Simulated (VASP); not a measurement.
MgF2 (rutile) is relaxed at rising pressure, each step from the one before. Symmetry mostly holds the structure type, and other phases were not tried. The mesh follows the cell, and a change of mesh leaves a small step in the series.

```yaml
crystal:
  lattice:
    - [4.62510, 0.00000, 0.00000]
    - [0.00000, 4.62510, 0.00000]
    - [0.00000, 0.00000, 3.05421]
  atoms:
    - { symbol: Mg, position: [0.00000, 0.00000, 0.00000] }
    - { symbol: Mg, position: [0.50000, 0.50000, 0.50000] }
    - { symbol: F, position: [0.30309, 0.30309, 0.00000] }
    - { symbol: F, position: [0.80309, 0.19691, 0.50000] }
    - { symbol: F, position: [0.19691, 0.80309, 0.50000] }
    - { symbol: F, position: [0.69691, 0.69691, 0.00000] }
```

Computed with PBEsol GGA, VASP's PBE PAW potentials (set 64) (plane waves; VASP 6.6.1). Run with 620 eV cut-off, 5×5×7 Γ-centred mesh, Gaussian smearing of 0.050 eV, potentials Mg F.

```tsv
P (GPa)	V (Å³/atom)	H − H(0) (eV/atom)	space group	gap on the mesh (eV)	k-mesh
0	10.89	0.000	P4_2/mnm	6.92	5×5×7
5	10.40	0.334	P4_2/mnm	7.23	5×5×7
10	10.02	0.653	P4_2/mnm	7.50	5×5×7
20	9.41	1.262	P4_2/mnm	7.95	5×5×8
30	8.97	1.838	P4_2/mnm	8.32	5×5×8
45	8.45	2.655	P4_2/mnm	8.80	5×5×8
```

Pressures at which the relaxation failed are left out.

The compound is MgF2 in the rutile structure.
